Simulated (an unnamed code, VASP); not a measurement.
# GeSe (honeycomb GeSe bilayer, like faces together): VASP beside the unnamed code

Aim: how closely do two programs agree when they are given the same cell, functional and k mesh? Of the first pair: The structure shown is the start of the unnamed-code relaxation below; VASP solves that cell, so the two are compared at the walk's first step.

Calculated with the unnamed code; plane waves, with VASP 6.6.1 beside it; PBE with D3(BJ).

### 1. Starting point

The cell holds 4 atoms: 2 Se and 2 Ge. Cell: a = 3.670 Å, b = 3.670 Å, c = 42.800 Å, α = 90.0°, β = 90.0°, γ = 120.0°. Vacuum lies along c.

### 2. The unnamed code: relaxation, PBE with D3(BJ)

The unnamed code runs on its default PAW (the set named soft_2) files.

The two programs are compared at the cell with which this relaxation starts, whose forces are those of its first step.

input.yaml reads:

```yaml
crystal:
  lattice:
    - [3.67, 0.0, 0.0]
    - [-1.835, 3.1783132319, 0.0]
    - [0.0, 0.0, 42.7999999979]
  atoms:
    - { symbol: Se, position: [0.6666666667, 0.3333333333, 0.4310747664] }
    - { symbol: Ge, position: [0.3333333333, 0.6666666667, 0.464953271] }
    - { symbol: Se, position: [0.0, 0.0, 0.5689252336] }
    - { symbol: Ge, position: [0.6666666667, 0.3333333333, 0.535046729] }
  periodic: [true, true, false]
kpoints:
  mp_grid: { grid: [12, 12, 1] }
hamiltonian:
  xc: pbe
  dispersion: d3bj
scf:
  occupations: { method: fermi_dirac, width: 0.05 }
  convergence: { dr2_threshold: 1.0e-09 }
relax:
  f_tol: 0.004
  max_steps: 90
  cell: {}
output:
  write_potential: true
  write_density: true
  volumetric_format: npy
```

Run with:

```bash
$ dft run input.yaml --threads 4 --pin off --max-ram 6144MiB --backend cpu --events-out ev --progress --plain --runs-dir out
```

Numbers of over 12 decimals in the logs are rounded to 6 here.

Log:

```text
Warning: relax.cell: scf.convergence.dr2_threshold = 1e-9 eV is looser than the 1.58221589417e-10 eV advised for a relaxation that steers and ends on the stress (1e-10 eV for each atom of the cell: 4, times the square of relax.cell.stress_2d_tol = 0.05 N/m over 15.9 Å (the atoms' height at the walk's start and 5 Å past either face), 3.145e-2 GPa, over a crystal's default 0.05). What an SCF threshold leaves in a stress goes as its square root, and in the free energy as the threshold itself, and one threshold admits the most on a small cell: [figures from the program's tests cut] Set scf.convergence.dr2_threshold to 1.58221589417e-10 eV or tighter. [rest of the remark cut]
Engine: dft, aarch64-unknown-linux-gnu
Pseudopotentials: kind: paw
Pseudopotential: Se, paw, valence charge 16, recommended cutoff 420 eV (normal), Se.paw
Pseudopotential: Ge, paw, valence charge 14, recommended cutoff 420 eV (normal), Ge.paw
Functional definition: PBE
  parameter kappa = 0.804
  parameter beta = 0.066725
  exchange = pbe_x(kappa = kappa, mu = beta*pi^2/3)
  correlation = pbe_c(beta = beta)
Crystal: 4 atoms, lattice volume = 499.237 Å³
Basis set: ecut = 420 eV, 9767 PW (Γ), exchange–correlation on 50×50×576 points (8 copies of the dense FFT grid, shifted against one another)
Bands: 36, of which v1, the nominal top of the filled ones, is band 30 counted from 1 (29 counted from 0)
Symmetry: 6 space group operations
Space group: P3m1 (ITA 156), of the structure as read, at distance tolerance 7.9e-5 Å
k-points: 19 of 144 (time reversal used)
Non-local potential: Se, projectors of the file, l = 0: 2, l = 1: 2, l = 2: 3, l = 3: 1
Non-local potential: Ge, projectors of the file, l = 0: 2, l = 1: 2, l = 2: 3, l = 3: 1
PAW form: soft (Blöchl's): semilocal exchange-correlation on the pseudo side does not see the compensation charge
PAW one-centre angular grid: Se, 590 points (default); XC on 64 Gauss nodes
PAW one-centre angular grid: Ge, 590 points (default); XC on 64 Gauss nodes
Initial density: superposition of atomic densities (neutral atoms: chi_scale 0, normalization atom), corrected by the library's trained network
Initial wavefunctions: pseudopotential atomic-orbital guess
Functional: x = pbe(κ = 0.804, μ = 0.219515), c = pbe(β = 0.066725)
SCF iter   1: F=—  HF=-19529.946155 eV  |F-HF|=—  |Δ(HF+E_count)|=         —  Δρ=7.71e-4  dr2=4.48e-3  ethr=1.77e-3  ⟨swp⟩=11.6  Hψ=3516  notcnv=0
preconditioner: auto → Resta (q_TF=auto, 1.917 Å⁻¹)  ε∞=1.7  [insulator: Δε(μ)=1.028 eV  Ē_g=8.906 eV  σ=0.050 eV  W_gap=1.00  n_scr=26 (ndim 8)  ℏωp=7.4 eV  f_vac=0.773  D(μ)=0.00/eV (n_scr^D=0)  ε∞_Penn≈1.7  vacuum switching on, ρ_ref=5.8e-3 e/Å³]
SCF iter   2: F=—  HF=-19529.943746 eV  |F-HF|=—  |Δ(HF+E_count)|=   2.41e-3  Δρ=4.63e-4  dr2=1.67e-3  ethr=7.47e-6  ⟨swp⟩=3.0  Hψ=1490  notcnv=0  defer=15
SCF iter   3: F=—  HF=-19529.944567 eV  |F-HF|=—  |Δ(HF+E_count)|=   8.21e-4  Δρ=2.95e-4  dr2=2.73e-3  ethr=2.79e-6  ⟨swp⟩=3.5  Hψ=1082  notcnv=0  defer=15
SCF iter   4: F=—  HF=-19529.944426 eV  |F-HF|=—  |Δ(HF+E_count)|=   1.41e-4  Δρ=1.01e-4  dr2=1.78e-4  ethr=2.79e-6  ⟨swp⟩=2.1  Hψ=749  notcnv=0  defer=15
SCF iter   5: F=—  HF=-19529.944525 eV  |F-HF|=—  |Δ(HF+E_count)|=   9.90e-5  Δρ=8.12e-5  dr2=4.52e-4  ethr=2.96e-7  ⟨swp⟩=3.1  Hψ=988  notcnv=0  defer=15  recentre
SCF iter   6: F=—  HF=-19529.944490 eV  |F-HF|=—  |Δ(HF+E_count)|=   3.53e-5  Δρ=3.45e-5  dr2=2.34e-5  ethr=2.96e-7  ⟨swp⟩=2.2  Hψ=747  notcnv=0  defer=15
SCF iter   7: F=—  HF=-19529.944524 eV  |F-HF|=—  |Δ(HF+E_count)|=   3.42e-5  Δρ=1.09e-5  dr2=6.91e-7  ethr=3.90e-8  ⟨swp⟩=2.1  Hψ=768  notcnv=0  defer=15
SCF iter   8: F=—  HF=-19529.944582 eV  |F-HF|=—  |Δ(HF+E_count)|=   5.80e-5  Δρ=3.65e-6  dr2=5.40e-8  ethr=1.15e-9  ⟨swp⟩=4.0  Hψ=1511  notcnv=0  defer=16
SCF iter   9: F=—  HF=-19529.944583 eV  |F-HF|=—  |Δ(HF+E_count)|=   8.25e-7  Δρ=9.58e-7  dr2=9.12e-9  ethr=9.01e-11  ⟨swp⟩=3.1  Hψ=1315  notcnv=0  defer=16
SCF iter  10: F=-19529.944583 eV  HF=-19529.944583 eV  |F-HF|=2.87e-8  |Δ(HF+E_count)|=   3.98e-9  Δρ=2.85e-7  dr2=3.79e-10  ethr=1.67e-12  ⟨swp⟩=9.5  Hψ=4985  notcnv=0
SCF 1 converged in 10 iterations: F = -19529.944583 eV  dr2 = 3.79e-10
  greatest PAW one-centre occupation: 1.000 electrons in one spin orbital (limit 2), on the Se atom at site 0 (counted from 0), in its partial waves of l = 2
[...]
SCF iter   8: F=-19530.004670 eV  HF=-19530.004670 eV  |F-HF|=2.73e-10  |Δ(HF+E_count)|=  8.37e-10  Δρ=1.26e-7  dr2=8.15e-11  ethr=1.67e-12  ⟨swp⟩=9.6  Hψ=4121  notcnv=0
SCF 6 converged in 8 iterations: F = -19530.004670 eV  dr2 = 8.15e-11
relax step   6: F+E_penalty+E_count = -19530.00467008 eV  Δ(F+E_penalty+E_count) = -3.932e-5 eV  max|allowed force component| = 2.862e-3 eV/Å  Δτ_max = 0.0035 Å  P = +0.001 N/m  Ω = 511.641 Å³  energy of the carried Pulay correction = -2.704e-4 eV  fix = [c, alpha, beta]  reactions: c +0.000 N/m  (8 SCF iters, accepted)
Initial wavefunctions: pseudopotential atomic-orbital guess (no wavefunctions were taken with the density)
iter 1 solved again at ethr=1.69e-7 eV; its pass at ethr=3.10e-3 eV (dr2=1.01e-4 eV) is discarded
SCF iter   1: F=—  HF=-19529.981529 eV  |F-HF|=—  |Δ(HF+E_count)|=         —  Δρ=3.48e-4  dr2=1.86e-5  ethr=1.69e-7  ⟨swp⟩=5.6  Hψ=5694  notcnv=0
preconditioner: auto → Resta (q_TF=auto, 1.909 Å⁻¹)  ε∞=1.7  [insulator: Δε(μ)=0.716 eV  Ē_g=9.000 eV  σ=0.050 eV  W_gap=1.00  n_scr=26 (ndim 8)  ℏωp=7.3 eV  f_vac=0.786  D(μ)=0.00/eV (n_scr^D=0)  ε∞_Penn≈1.7  vacuum switching on, ρ_ref=5.9e-3 e/Å³]
SCF iter   2: F=—  HF=-19529.996743 eV  |F-HF|=—  |Δ(HF+E_count)|=   1.52e-2  Δρ=1.75e-4  dr2=1.22e-5  ethr=3.10e-8  ⟨swp⟩=3.5  Hψ=1036  notcnv=0
SCF iter   3: F=—  HF=-19530.002407 eV  |F-HF|=—  |Δ(HF+E_count)|=   5.66e-3  Δρ=8.28e-5  dr2=3.35e-5  ethr=2.03e-8  ⟨swp⟩=3.2  Hψ=969  notcnv=0  recentre
SCF iter   4: F=—  HF=-19530.004117 eV  |F-HF|=—  |Δ(HF+E_count)|=   1.71e-3  Δρ=3.87e-5  dr2=1.43e-5  ethr=2.03e-8  ⟨swp⟩=2.8  Hψ=856  notcnv=0
SCF iter   5: F=—  HF=-19530.004462 eV  |F-HF|=—  |Δ(HF+E_count)|=   3.45e-4  Δρ=2.49e-5  dr2=9.11e-7  ethr=2.03e-8  ⟨swp⟩=1.9  Hψ=788  notcnv=0
SCF iter   6: F=—  HF=-19530.004915 eV  |F-HF|=—  |Δ(HF+E_count)|=   4.53e-4  Δρ=4.34e-6  dr2=5.15e-8  ethr=1.52e-9  ⟨swp⟩=3.0  Hψ=944  notcnv=0
SCF iter   7: F=—  HF=-19530.004944 eV  |F-HF|=—  |Δ(HF+E_count)|=   2.88e-5  Δρ=6.83e-7  dr2=2.35e-9  ethr=8.58e-11  ⟨swp⟩=2.8  Hψ=898  notcnv=0
SCF iter   8: F=-19530.004945 eV  HF=-19530.004944 eV  |F-HF|=1.05e-7  |Δ(HF+E_count)|=   5.76e-7  Δρ=1.86e-7  dr2=1.43e-10  ethr=1.67e-12  ⟨swp⟩=12.7  Hψ=4547  notcnv=0
SCF 7 converged in 8 iterations: F = -19530.004945 eV  dr2 = 1.43e-10
relax step   7: F+E_penalty+E_count = -19530.00494455 eV  Δ(F+E_penalty+E_count) = -2.745e-4 eV  max|allowed force component| = 2.944e-3 eV/Å  Δτ_max = 0.0000 Å  P = +0.001 N/m  Ω = 511.641 Å³  fix = [c, alpha, beta]  reactions: c +0.000 N/m  stress off target by 1.17e-3 N/m on what of the cell is left free  SCF on the basis re-selected at this cell (its energy is not comparable with the rows above)  (8 SCF iters)
basis re-selected at this cell: Δ(F+E_penalty+E_count) = -2.745e-4 eV, ΔP = +0.000 N/m vs the last step (what re-selecting the basis moved, of the pressure what is left beyond the Pulay correction that the steps carried, after the strain that the cell walked since its last selection, with what the two solves' SCF thresholds leave and, on support functions, any second-order correction that the steps lacked; it is no m [...]
WARN: The output density's exchange-correlation potential varies sharply where the density is thin. Do not read a vacuum level from v_tot or v_xc, or from such a field of the output density. On a cell that repeats whose density bears no net charge and no dipole along the vacuum's axis use v_es (v_loc + v_h of the components); under efield.dipole_correction with no amplitude use v_es + v_field, which holds any externa [...]
SCF converged after 8 iterations
Free energy (F): -19530.004945 eV
Harris-Foulkes:  -19530.004944 eV  (|F-HF|=1.05e-7)
Internal energy: -19530.004863 eV  (E = F + TS)
E sigma→0 (E₀):  -19530.004904 eV
Entropy (-TS):   -0.000081 eV (-0.020 meV/atom)
Fermi energy:    -4.550956 eV
--- Per-component energies (eV) ---
  E_band       = -1866.714982
  E_kinetic    = 454.618535
  E_local      = -232281.617825  (includes V_loc(G=0)·N_el)
  E_nonlocal   = -361.338777
  E_hartree    = 115408.887071
  E_xc         = -358.045667
  E_vxc        = -323.022577  (∫ρ·V_xc dr)
  E_paw        = -7854.236682  (= ΣΔE_a)
  E_vpaw       = -173.128716  (= ΣTr[D̂ρ^β])
  E_aug_tail   = -0.000573  (compensation charges beyond the density's cutoff)
  E_ewald      = 105462.753845
  E_disp       = -1.024791  (pairwise vdW)
  E_smearing   = -0.000081  (= −TS)
  E_closure    = -0.000000  (closes the sum)
  Σ components = -19530.004945   (vs F -19530.004945, Δ=0.00e0)
--- Forces (eV/Å), atoms counted from 1 ---
  atom   1  Se     0.00000000    -0.00000000     0.00294348
  atom   2  Ge     0.00000000    -0.00000000    -0.00255704
  atom   3  Se     0.00000000    -0.00000000    -0.00287723
  atom   4  Ge     0.00000000    -0.00000000     0.00249068
  max |Σ_I F_I| component: 1.16e-7 eV/Å
--- 2D stress c σ (N/m, compression-positive) ---
        0.001166      -0.000000      -0.000000
       -0.000000       0.001166      -0.000000
       -0.000000      -0.000000       0.000000
  P = ½ c Tr σ = 0.0012 N/m
--- Band table (eV; the first three rows and the last of 19) ---
  k-point 0: bands = [... 26 lower, -6.3807, -6.2133, -6.2133, -5.3360, -3.9618, -2.0343, -2.0343, -1.7057, ... 2 higher]
  k-point 1: bands = [... 26 lower, -6.8304, -6.5130, -6.3374, -5.0045, -3.4530, -2.3716, -1.9605, -1.6022, ... 2 higher]
  k-point 2: bands = [... 26 lower, -6.8324, -6.7374, -6.6381, -5.0204, -3.3073, -2.7224, -1.8418, -1.4493, ... 2 higher]
  k-point 18: bands = [... 26 lower, -8.4915, -8.0339, -7.3377, -6.8027, -3.9743, -3.2571, -1.9367, -0.7867, ... 2 higher]
  the weakly bound empty levels are not read free of the cell's end (no_gap_told)
--- Relaxed structure (6 steps of the walk, 6 accepted, 1 SCFs on fresh bases) ---
  F+E_penalty+E_count = -19530.00494455 eV   max|allowed force component| = 2.944e-3 eV/Å   (the final SCF, on the basis selected at the relaxed cell)
  cell:  # Å, volume = 511.6413 Å³
    - [3.715315, 0, 0]
    - [-1.857657, 3.217557, 0]
    - [0, 0, 42.7999999979]
  atoms:
    - { symbol: Se, position: [0.666667, 0.333333, 0.436772] }
    - { symbol: Ge, position: [0.333333, 0.666667, 0.470013] }
    - { symbol: Se, position: [1.734723475815249e-17, -9.251858538489117e-17, 0.563083] }
    - { symbol: Ge, position: [0.666667, 0.333333, 0.530133] }
```

Run time: 58 s. Hardware: 4 threads of Arm Neoverse V1, shared host; peak memory 0.93 GiB.

In the SCF lines HF is the Harris–Foulkes energy and dr2 the Hartree energy of the density residual, in eV; the loop may stop once dr2 is under the threshold and the program's other checks hold. Hψ counts applications of the Hamiltonian.

### 3. VASP: single point, PBE with D3(BJ), start cell, pair 1

The same cell, functional, mesh and smearing now go to VASP, with its own data sets.

Lines of VASP's logs that name or quote its potential files are left out.

INCAR reads:

```
SYSTEM = GeSe
PREC = Accurate
ENCUT = 410
EDIFF = 1E-06
NELM = 120
ISMEAR = -1
SIGMA = 0.05
LREAL = .FALSE.
ALGO = Normal
GGA = PE
IVDW = 12
NBANDS = 26
LORBIT = 11
LWAVE = .FALSE.
LCHARG = .FALSE.
ISIF = 2
LDIPOL = .TRUE.
IDIPOL = 3
DIPOL = 0.5 0.5 0.5
LVHAR = .TRUE.
LASPH = .TRUE.
GGA_COMPAT = .FALSE.
EFERMI = MIDGAP
NELMDL = -8
KPAR = 2
```

POSCAR reads:

```
GeSe
1.0
    3.6700000000      0.0000000000      0.0000000000
   -1.8350000000      3.1783130000      0.0000000000
    0.0000000000      0.0000000000     42.8000000000
Se Ge
2 2
Direct
    0.6666667191      0.3333334382      0.4310747664
    0.0000000000      0.0000000000      0.5689252336
    0.3333332809      0.6666665618      0.4649532710
    0.6666667191      0.3333334382      0.5350467290
```

KPOINTS reads:

```
Automatic mesh
0
Gamma
12 12 1
0 0 0
```

The projector-augmented-wave data sets are Se and Ge_d (PBE family, release 64).

Run with:

```bash
$ mpirun -np 2 vasp_std
```

Log:

```text
[banner, memory and clock lines left out]
running    2 mpi-ranks, on    1 nodes
 distrk:  each k-point on    1 cores,    2 groups
 distr:  one band on    1 cores,    1 groups

 POSCAR found type information on POSCAR SeGe
 POSCAR found :  2 types and       4 ions
 LDA part: xc-table for (Slater+PW92), standard interpolation
 POSCAR, INCAR and KPOINTS ok, starting setup
 FFT: planning ... GRIDC
 FFT: planning ... GRID_SOFT
 FFT: planning ... GRID
 WAVECAR not read
 entering main loop
       N       E                     dE             d eps       ncg     rms          rms(c)
DAV:   1     0.264872929211E+03    0.26487E+03   -0.16436E+04  1164   0.126E+03
DAV:   2     0.211354332083E+02   -0.24374E+03   -0.23863E+03  1350   0.258E+02
DAV:   3    -0.157749721848E+02   -0.36910E+02   -0.36577E+02  1432   0.119E+02
DAV:   4    -0.169871290814E+02   -0.12122E+01   -0.12094E+01  1214   0.277E+01
DAV:   5    -0.170323726280E+02   -0.45244E-01   -0.45223E-01  1554   0.521E+00
DAV:   6    -0.170327465707E+02   -0.37394E-03   -0.37380E-03  1466   0.429E-01
DAV:   7    -0.170327601311E+02   -0.13560E-04   -0.13560E-04  1530   0.742E-02
DAV:   8    -0.170327605083E+02   -0.37722E-06   -0.37710E-06  1240   0.114E-02    0.487E+00
DAV:   9    -0.168643716813E+02    0.16839E+00   -0.45407E-01  1402   0.547E+00    0.311E+00
DAV:  10    -0.168452140106E+02    0.19158E-01   -0.22544E-01  1096   0.251E+00    0.510E-01
DAV:  11    -0.168450829601E+02    0.13105E-03   -0.20207E-02  1198   0.108E+00    0.225E-01
DAV:  12    -0.168445917140E+02    0.49125E-03   -0.26814E-03  1208   0.290E-01    0.796E-02
DAV:  13    -0.168446332441E+02   -0.41530E-04   -0.86310E-04  1198   0.162E-01    0.376E-02
DAV:  14    -0.168446793061E+02   -0.46062E-04   -0.83206E-05  1146   0.634E-02    0.135E-02
[...]
DAV:  18    -0.168448007060E+02   -0.42911E-04   -0.31419E-06   890   0.792E-03    0.161E-03
DAV:  19    -0.168448335339E+02   -0.32828E-04   -0.30570E-06   900   0.521E-03    0.102E-03
DAV:  20    -0.168448435679E+02   -0.10034E-04   -0.27588E-07   918   0.264E-03    0.570E-04
DAV:  21    -0.168448537307E+02   -0.10163E-04   -0.30127E-07   840   0.237E-03    0.304E-04
DAV:  22    -0.168448580166E+02   -0.42859E-05   -0.37809E-08   760   0.127E-03    0.203E-04
DAV:  23    -0.168448614746E+02   -0.34580E-05   -0.83434E-08   770   0.867E-04    0.132E-04
DAV:  24    -0.168448626999E+02   -0.12254E-05   -0.23968E-08   718   0.592E-04    0.655E-05
DAV:  25    -0.168448632785E+02   -0.57854E-06   -0.50927E-09   610   0.372E-04
   1 F= -.17848272E+02 E0= -.17848269E+02  d E =-.687611E-05
```

[end of part 1 of 2]

[Lines on the potential files, build, host, timing and source positions are cut from VASP's logs without a mark.]

[Logs are printed without paths, hosts, clocks, repeated set-up lines and the standing remarks that a program may print on its own settings, such as how far it seeks lower states.]

[Hosts, paths, dates, database ids (printed as entryN), source tags and the programs' standing remarks are cut or masked in the printed files.]

[VASP runs that did not converge can be left out without a line of their own.]
